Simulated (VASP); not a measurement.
# MnClF (P4/nmm) in VASP: further runs

The runs below take MnClF through single point, with PBE.

All numbers are computed with VASP 6.6.1; they aren't measurements. Logs are shortened: lines on timing, memory, paths and dates and some standing lists are left out, and cuts for length are marked.

### Step 1. The crystal as given

Symmetry: P4/nmm, No. 129, tetragonal system. The conventional cell has a = 3.913 Å, b = 3.913 Å, c = 6.423 Å, α = 90.00°, β = 90.00°, γ = 90.00°. Around Cl (site symmetry 4mm) lie 5 Mn at 2.86 to 2.92 Å and 4 F at 2.98 Å. F (site symmetry -4m2) has 4 Mn at 2.36 Å as nearest neighbours. Around Mn (site symmetry 4mm) lie 4 F at 2.36 Å.

The cell was built by a generator and needn't be a form met in nature.

### Step 2. Single point, PBE

File INCAR:

```
  PREC = Accurate
  ENCUT = 520
  EDIFF = 1E-6
  ISMEAR = -1
  SIGMA = 0.1
  LREAL = False
  LASPH = True
  NELM = 100
  ALGO = Normal
  ISIF = 2
  LWAVE = False
  LCHARG = False
  GGA = PE
  NBANDS = 36
```

File KPOINTS:

```
regular mesh
0
Gamma
  5 5 3
```

File POSCAR:

```
MnClF
1.0
    3.9132309500      0.0000000000      0.0000000000
    0.0000000000      3.9132309500      0.0000000000
    0.0000000000      0.0000000000      6.4230941200
Cl F Mn
2 2 2
Direct
    0.2500000000      0.2500000000      0.6491000000
    0.7500000000      0.7500000000      0.3509000000
    0.7500000000      0.2500000000      0.0000000000
    0.2500000000      0.7500000000      0.0000000000
    0.2500000000      0.2500000000      0.2044500000
    0.7500000000      0.7500000000      0.7955500000
```

Potentials or basis: VASP PAW PBE potentials, release 64 (Cl, F, Mn_pv).

Run with:

```
cat potpaw_PBE.64/Cl/POTCAR potpaw_PBE.64/F/POTCAR potpaw_PBE.64/Mn_pv/POTCAR > POTCAR
mpirun -np 1 vasp_std > vasp.out
```

OUTCAR:

```text
PREC = Accurate
   ENCUT = 520
   EDIFF = 1E-6
   ISMEAR = -1
   LREAL = False
   LASPH = True
   NELM = 100
   ISIF = 2
   GGA = PE

 ion  position               nearest neighbor table
   1  0.250  0.250  0.649-   5 2.86
   2  0.750  0.750  0.351-   6 2.86
   3  0.750  0.250  0.000-   5 2.36   6 2.36   6 2.36   5 2.36
   4  0.250  0.750  0.000-   5 2.36   6 2.36   5 2.36   6 2.36
   5  0.250  0.250  0.204-   3 2.36   4 2.36   4 2.36   3 2.36   1 2.86
   6  0.750  0.750  0.796-   3 2.36   4 2.36   3 2.36   4 2.36   2 2.86

  LATTYP: Found a simple tetragonal cell.
 ALAT       =     3.9132309500
 C/A-ratio  =     1.6413787487

  Lattice vectors:

 A1 = (   3.9132309500,   0.0000000000,   0.0000000000)
 A2 = (   0.0000000000,   3.9132309500,   0.0000000000)
 A3 = (   0.0000000000,   0.0000000000,   6.4230941200)

Analysis of symmetry for initial positions (statically):
=====================================================================
 Subroutine PRICEL returns:
 Original cell was already a primitive cell.

 Routine SETGRP: Setting up the symmetry group for a
 simple tetragonal supercell.

 Subroutine GETGRP returns: Found 16 space group operations
 (whereof  4 operations were pure point group operations)
 out of a pool of 16 trial point group operations.

The static configuration has the point symmetry C_2h.
 The point group associated with its full space group is D_4h.

Analysis of symmetry for dynamics (positions and initial velocities):
=====================================================================
 Subroutine PRICEL returns:
 Original cell was already a primitive cell.

 Routine SETGRP: Setting up the symmetry group for a
 simple tetragonal supercell.

 Subroutine GETGRP returns: Found 16 space group operations
 (whereof  4 operations were pure point group operations)
 out of a pool of 16 trial point group operations.

The dynamic configuration has the point symmetry C_2h.
 The point group associated with its full space group is D_4h.

 Subroutine INISYM returns: Found 16 space group operations
 (whereof  4 operations are pure point group operations),
 and found     1 'primitive' translations

----------------------------------------------------------------------------------------

                                     Primitive cell

  volume of cell :      98.3593

  direct lattice vectors                    reciprocal lattice vectors
     3.913230950  0.000000000  0.000000000     0.255543313  0.000000000  0.000000000
     0.000000000  3.913230950  0.000000000     0.000000000  0.255543313  0.000000000
     0.000000000  0.000000000  6.423094120     0.000000000  0.000000000  0.155688206

  length of vectors
     3.913230950  3.913230950  6.423094120     0.255543313  0.255543313  0.155688206

  position of ions in fractional coordinates (direct lattice)
     0.250000000  0.250000000  0.649100000
     0.750000000  0.750000000  0.350900000
     0.750000000  0.250000000  0.000000000
     0.250000000  0.750000000  0.000000000
     0.250000000  0.250000000  0.204450000
     0.750000000  0.750000000  0.795550000

  ion indices of the primitive-cell ions
   primitive index   ion index
                 1           1
                 2           2
                 3           3
                 4           4
                 5           5
                 6           6

----------------------------------------------------------------------------------------

 KPOINTS: regular mesh

Automatic generation of k-mesh.
 Grid dimensions read from file:
 generate k-points for:    5    5    3

 Generating k-lattice:

  Cartesian coordinates                     Fractional coordinates (reciprocal lattice)
     0.051108663  0.000000000  0.000000000     0.200000000  0.000000000  0.000000000
     0.000000000  0.051108663  0.000000000     0.000000000  0.200000000  0.000000000
     0.000000000  0.000000000  0.051896069     0.000000000  0.000000000  0.333333333

  Length of vectors
     0.051108663  0.051108663  0.051896069

  Shift w.r.t. Gamma in fractional coordinates (k-lattice)
     0.000000000  0.000000000  0.000000000

 Subroutine IBZKPT returns following result:
 ===========================================

 Found     12 irreducible k-points:

 Following reciprocal coordinates:
            Coordinates               Weight
  0.000000  0.000000  0.000000      1.000000
  0.200000  0.000000  0.000000      4.000000
  0.400000  0.000000  0.000000      4.000000
  0.200000  0.200000  0.000000      4.000000
  0.400000  0.200000  0.000000      8.000000
  0.400000  0.400000  0.000000      4.000000
  0.000000  0.000000  0.333333      2.000000
  0.200000  0.000000  0.333333      8.000000
  0.400000  0.000000  0.333333      8.000000
  0.200000  0.200000  0.333333      8.000000
  0.400000  0.200000  0.333333     16.000000
  0.400000  0.400000  0.333333      8.000000
   k-points           NKPTS =     12   k-points in BZ     NKDIM =     12   number of bands    NBANDS=     36
   number of dos      NEDOS =    301   number of ions     NIONS =      6
   total plane-waves  NPLWV =  43200
   dimension x,y,z NGX =    30 NGY =   30 NGZ =   48
   dimension x,y,z NGXF=    60 NGYF=   60 NGZF=   96
   ions per type =               2   2   2
   NGX,Y,Z   is equivalent  to a cutoff of  12.74, 12.74, 12.42 a.u.
   NGXF,Y,Z  is equivalent  to a cutoff of  25.49, 25.49, 24.85 a.u.
 SYSTEM =  unknown system
   PREC   = accura    normal or accurate (medium, high low for compatibility)
   ISTART =      0    job   : 0-new  1-cont  2-samecut
   ICHARG =      2    charge: 1-file 2-atom 10-const
   ISPIN  =      1    spin polarized calculation?
   LNONCOLLINEAR =      F non collinear calculations
   LSORBIT =      F    spin-orbit coupling
   LASPH  =      T    aspherical Exc in radial PAW
   ENCUT  =  520.0 eV  38.22 Ry    6.18 a.u.   7.28  7.28 11.94*2*pi/ulx,y,z
   NELM   =    100;   NELMIN=  2; NELMDL= -5     # of ELM steps
   EDIFF  = 0.1E-05   stopping-criterion for ELM
   LREAL  =      F    real-space projection
   EDIFFG = 0.1E-04   stopping-criterion for IOM
   NSW    =      0    number of steps for IOM
   IBRION =     -1    ionic relax: 0-MD 1-quasi-New 2-CG
   NFREE  =      0    steps in history (QN), initial steepest desc. (CG)
   ISIF   =      2    stress and relaxation
   ISYM   =      2    0-nonsym 1-usesym 2-fastsym
   POTIM  = 0.5000    time-step for ionic-motion
   TEBEG  =    0.0;   TEEND  =   0.0 temperature during run
   PSTRESS=    0.0 pullay stress
   NELECT =      54.0000    total number of electrons
   NUPDOWN=      -1.0000    fix difference up-down
   EMIN   =  10.00;   EMAX   =-10.00  energy-range for DOS
   EFERMI =   0.00;   METHOD = LEGACY
   ISMEAR =    -1;   SIGMA  =   0.10  broadening in eV -4-tet -1-fermi 0-gaus
   EFERMI_NEDOS =   21; number of points for ismear=-14 and -15
   IALGO  =     38    algorithm
   IMIX   =      4    mixing-type and parameters
     AMIX     =   0.40;   BMIX     =  1.00
     AMIX_MAG =   1.60;   BMIX_MAG =  1.00
  volume/ion in A,a.u.               =      16.39       110.63
  Fermi-wavevector in a.u.,A,eV,Ry     =   1.340503  2.533183 24.448952  1.796947
  Thomas-Fermi vector in A             =   2.468810
   LORBIT       =      0    0 simple, 1 ext, 2 COOP (PROOUT), +10 PAW based schemes
   GGA     = PE    functional components
   LHFCALC =     F    Hartree Fock is set to
   AEXX    =    0.0000 exact exchange contribution
   IVDW    =     0    specifies the selected vdW correction
   LEPSILON=     F    determine dielectric tensor
   LRPA    =     F    only Hartree local field effects (RPA)
 non-spin polarized calculation
  energy-cutoff  :      520.00
  volume of cell :       98.36
 maximum number of plane-waves:      2680
 NGX is ok and might be reduce to    30
   NGX = 15   NGY = 15   NGZ = 23

 number of electron      53.9999932 magnetization

 Free energy of the ion-electron system (eV)
  ---------------------------------------------------
  ext. energy  EPLUGINS =         0.00000000
  ---------------------------------------------------
  free energy    TOTEN  =       -26.22541093 eV

  energy without entropy =      -25.46646639  energy(sigma->0) =      -25.84593866

 E-fermi :   3.7640     XC(G=0): -10.0814

 val. band max:        3.7638998326   @ k =   0.4000   0.2000   0.3333
 cond. band min:       3.7670351270   @ k =   0.4000   0.2000   0.0000
 fundamental gap:      0.0031352945
 Fermi energy:         3.7639747466

 k-point     1 :       0.0000    0.0000    0.0000
  band No.  band energies     occupation
      1     -44.2126      2.00000
      2     -44.2126      2.00000
      3     -44.2114      2.00000
      4     -44.2114      2.00000
      5     -44.1774      2.00000
      6     -44.1742      2.00000
[... 28 lines left out ...]
     35      10.6086      0.00000
     36      10.9499      0.00000

 k-point     2 :       0.2000    0.0000    0.0000
  band No.  band energies     occupation
      1     -44.2132      2.00000
      2     -44.2124      2.00000
      3     -44.2123      2.00000
      4     -44.2114      2.00000
      5     -44.1770      2.00000
      6     -44.1744      2.00000
[... 28 lines left out ...]
     35      10.9561      0.00000
     36      11.0526      0.00000

 k-point     3 :       0.4000    0.0000    0.0000
  band No.  band energies     occupation
      1     -44.2142      2.00000
      2     -44.2139      2.00000
      3     -44.2121      2.00000
      4     -44.2117      2.00000
      5     -44.1760      2.00000
      6     -44.1751      2.00000
[... 28 lines left out ...]
     35      10.2526      0.00000
     36      10.5050      0.00000
[... 274 lines left out ...]
 k-point    11 :       0.4000    0.2000    0.3333
  band No.  band energies     occupation
      1     -44.2144      2.00000
      2     -44.2141      2.00000
      3     -44.2125      2.00000
      4     -44.2122      2.00000
      5     -44.1758      2.00000
      6     -44.1751      2.00000
[... 28 lines left out ...]
     35      10.2718      0.00000
     36      10.6413      0.00000

 k-point    12 :       0.4000    0.4000    0.3333
  band No.  band energies     occupation
      1     -44.2149      2.00000
      2     -44.2148      2.00000
      3     -44.2129      2.00000
      4     -44.2128      2.00000
      5     -44.1755      2.00000
      6     -44.1752      2.00000
[... 28 lines left out ...]
     35      10.7754      0.00000
     36      11.4195      0.00000

------------------------ aborting loop because EDIFF is reached ----------------------------------------

  FORCE on cell =-STRESS in cart. coord.  units (eV):
  Direction    XX          YY          ZZ          XY          YZ          ZX
  --------------------------------------------------------------------------------------
  -------------------------------------------------------------------------------------
  Total       -8.3968682     -8.3968682     -5.8780787      0.0000000     -0.0000000     -0.0000000
  in kB     -136.7768742   -136.7768742    -95.7482246      0.0000000     -0.0000000     -0.0000000
  external PRESSURE =    -123.1006577 kB  Pullay stress =       0.0000000 kB

 VOLUME and BASIS-vectors are now :
 -----------------------------------------------------------------------------
  energy-cutoff  :      520.00
  volume of cell :       98.36
      direct lattice vectors                 reciprocal lattice vectors
     3.913230950  0.000000000  0.000000000     0.255543313  0.000000000  0.000000000
     0.000000000  3.913230950  0.000000000     0.000000000  0.255543313  0.000000000
     0.000000000  0.000000000  6.423094120     0.000000000  0.000000000  0.155688206

 POSITION                                       TOTAL-FORCE (eV/Angst)
 -----------------------------------------------------------------------------------
      0.97831      0.97831      4.16923         0.000000      0.000000     -0.366365
      2.93492      2.93492      2.25386        -0.000000     -0.000000      0.366365
      2.93492      0.97831      0.00000         0.000000      0.000000      0.000000
      0.97831      2.93492      0.00000        -0.000000      0.000000      0.000000
      0.97831      0.97831      1.31320        -0.000000      0.000000     -0.417032
      2.93492      2.93492      5.10989         0.000000      0.000000      0.417032
 -----------------------------------------------------------------------------------
    total drift:                                0.000000      0.000000      0.000000

  FREE ENERGIE OF THE ION-ELECTRON SYSTEM (eV)
  ---------------------------------------------------
  free  energy   TOTEN  =       -26.2254109316 eV

  energy  without entropy=      -25.4664663872  energy(sigma->0) =      -25.84593866
```

Run time: 40 s. Hardware: 1 thread of AMD EPYC 7R13 (Zen 3), shared host; peak memory 0.18 GiB.

What came out:

| Property | Result |
| --- | --- |
| Free energy | -26.2254 eV |
| Pressure | -12.3 GPa |
| Largest force | 0.417 eV/Å |
| Band gap on the k mesh | none (metal or under the smearing width) |

Forces in eV/Å, atoms in the order of the input:
```
Cl   0.000  0.000 -0.366
Cl   0.000  0.000  0.366
F    0.000  0.000  0.000
F    0.000  0.000  0.000
Mn   0.000  0.000 -0.417
Mn   0.000  0.000  0.417
```

Stress tensor (GPa, compression positive):
```
-13.68   0.00   0.00
  0.00 -13.68   0.00
  0.00   0.00  -9.57
```

Caveat: the run has no spin polarisation; semilocal functionals often make such compounds metallic where correlation or magnetic order opens a gap, which also shifts bond lengths.

### Step 3. Single point, PBE

File INCAR:

```
SYSTEM = MnClF
PREC = Accurate
ENCUT = 520
EDIFF = 1E-6
ISMEAR = -1
SIGMA = 0.1
LREAL = .False.
LASPH = .True.
NELM = 100
ALGO = Fast
ISIF = 2
LWAVE = .False.
LCHARG = .False.
GGA = PE
NBANDS = 36
```

File KPOINTS:

```
Automatic mesh
0
Gamma
  5 5 3
  0 0 0
```

POSCAR is that of step 2.

Potentials or basis: VASP PAW PBE potentials, release 64 (Cl, F, Mn_pv).

Run with:

```
cat potpaw_PBE.64/Cl/POTCAR potpaw_PBE.64/F/POTCAR potpaw_PBE.64/Mn_pv/POTCAR > POTCAR
mpirun -np 1 vasp_std > vasp.out
```

Wall time 41 s (1 thread of AMD EPYC 7R13 (Zen 3), shared host); peak memory 0.18 GiB.

The run converged. Its results:

```yaml
Free_energy: -26.2254 eV
Pressure: -12.3 GPa
Largest_force: 0.416 eV/Å
Band_gap_on_the_k_mesh: none (metal or under the smearing width)
```

Forces on the atoms (eV/Å):
```
Cl   0.000  0.000 -0.367
Cl   0.000  0.000  0.367
F    0.000  0.000  0.000
F    0.000  0.000  0.000
Mn   0.000  0.000 -0.416
Mn   0.000  0.000  0.416
```

Stress tensor (GPa, compression positive):
```
-13.68   0.00   0.00
  0.00 -13.68   0.00
  0.00   0.00  -9.57
```

Levels at points of the mesh, in eV from the Fermi level:
| k point | band 25 | band 26 | band 27 | band 28 | band 29 | band 30 |
| --- | --- | --- | --- | --- | --- | --- |
| (0.00, 0.00, 0.00) | -0.34 | -0.25 | -0.12 | 0.07 | 0.07 | 0.21 |

Caveat: the run has no spin polarisation; semilocal functionals often make such compounds metallic where correlation or magnetic order opens a gap, which also shifts bond lengths.

### Step 4. Single point, PBE

File INCAR:

```
PREC = Accurate ; ENCUT = 520
EDIFF = 1E-7 ; ISMEAR = -1
SIGMA = 0.1 ; LREAL = F
LASPH = T ; NELM = 100
ALGO = Fast ; ISIF = 2
LWAVE = F ; LCHARG = F
GGA = PE ; NBANDS = 36
```

File KPOINTS:

```
regular mesh
0
Gamma
  8 8 4
```

POSCAR is that of step 3.

Run with:

```
cat potpaw_PBE.64/Cl/POTCAR potpaw_PBE.64/F/POTCAR potpaw_PBE.64/Mn_pv/POTCAR > POTCAR
mpirun -np 1 vasp_std > vasp.out
```

Run time: 3.1 min. Hardware: 1 thread of AMD EPYC 7R13 (Zen 3), shared host; peak memory 0.25 GiB.

Results (log left out):

| Item | Value |
| --- | --- |
| Free energy | -26.2251 eV |
| Pressure | -12.3 GPa |
| Largest force | 0.419 eV/Å |
| Band gap on the k mesh | none (metal or under the smearing width) |

Forces in eV/Å, atoms in the order of the input:
```
Cl   0.000  0.000 -0.368
Cl   0.000  0.000  0.368
F    0.000  0.000  0.000
F    0.000  0.000  0.000
Mn   0.000  0.000 -0.419
Mn   0.000  0.000  0.419
```

Stress tensor (GPa, compression positive):
```
-13.68   0.00   0.00
  0.00 -13.68   0.00
  0.00   0.00  -9.55
```

Levels at points of the mesh, in eV from the Fermi level:
| k point | band 25 | band 26 | band 27 | band 28 | band 29 | band 30 |
| --- | --- | --- | --- | --- | --- | --- |
| (0.00, 0.00, 0.00) | -0.34 | -0.25 | -0.12 | 0.07 | 0.07 | 0.21 |
| (0.50, 0.00, 0.00) | -0.22 | -0.22 | 0.05 | 0.05 | 0.19 | 0.19 |
| (0.50, 0.50, 0.00) | -0.05 | -0.05 | -0.01 | -0.01 | 0.11 | 0.11 |
| (0.00, 0.00, 0.50) | -0.36 | -0.31 | 0.16 | 0.19 | 0.19 | 0.22 |
| (0.50, 0.00, 0.50) | -0.12 | -0.12 | 0.02 | 0.02 | 0.09 | 0.09 |
| (0.50, 0.50, 0.50) | -0.14 | -0.14 | 0.03 | 0.03 | 0.11 | 0.11 |

Caveat: the run has no spin polarisation; semilocal functionals often make such compounds metallic where correlation or magnetic order opens a gap, which also shifts bond lengths. With open d or f shells a metallic result of PBE can be an artefact of self-interaction; +U or a hybrid may open a gap.

### Step 5. Single point, PBE

File INCAR:

```
SYSTEM = MnClF
PREC     = Accurate       ! precision mode
ENCUT    = 520            ! plane-wave cutoff, eV
EDIFF    = 1E-6           ! SCF threshold, eV
ISMEAR   = -1             ! smearing method
SIGMA    = 0.1            ! smearing width, eV
LREAL    = .FALSE.        ! projectors in reciprocal space
LASPH    = .TRUE.         ! aspherical terms in the spheres
NELM     = 100            ! most SCF steps
ALGO     = Normal         ! electronic algorithm
ISIF     = 2              ! what is computed and relaxed
LWAVE    = .FALSE.        ! write WAVECAR
LCHARG   = .FALSE.        ! write CHGCAR
GGA      = PE             ! functional
NBANDS   = 36             ! bands
```

File KPOINTS:

```
regular mesh
0
G
  5 5 3
  0 0 0
```

POSCAR is that of step 4.

Run with:

```
cat potpaw_PBE.64/Cl/POTCAR potpaw_PBE.64/F/POTCAR potpaw_PBE.64/Mn_pv/POTCAR > POTCAR
mpirun -np 1 vasp_std > vasp.out
```

It took 39 s on 1 thread of AMD EPYC 7R13 (Zen 3), shared host; peak memory 0.18 GiB.

It converged, with:

- Free energy: -26.2254 eV
- Pressure: -12.3 GPa
- Largest force: 0.417 eV/Å
- Band gap on the k mesh: none (metal or under the smearing width)

Forces in eV/Å, atoms in the order of the input:
```
Cl   0.000  0.000 -0.366
Cl   0.000  0.000  0.366
F    0.000  0.000  0.000
F    0.000  0.000  0.000
Mn   0.000  0.000 -0.417
Mn   0.000  0.000  0.417
```

Stress tensor (GPa, compression positive):
```
-13.68   0.00   0.00
  0.00 -13.68   0.00
  0.00   0.00  -9.57
```

Levels at points of the mesh, in eV from the Fermi level:
```
           k point  band 24  band 25  band 26  band 27  band 28  band 29  band 30  band 31
(0.00, 0.00, 0.00)    -0.48    -0.34    -0.25    -0.12     0.07     0.07     0.21     0.45
```

Caveat: the run has no spin polarisation; semilocal functionals often make such compounds metallic where correlation or magnetic order opens a gap, which also shifts bond lengths.
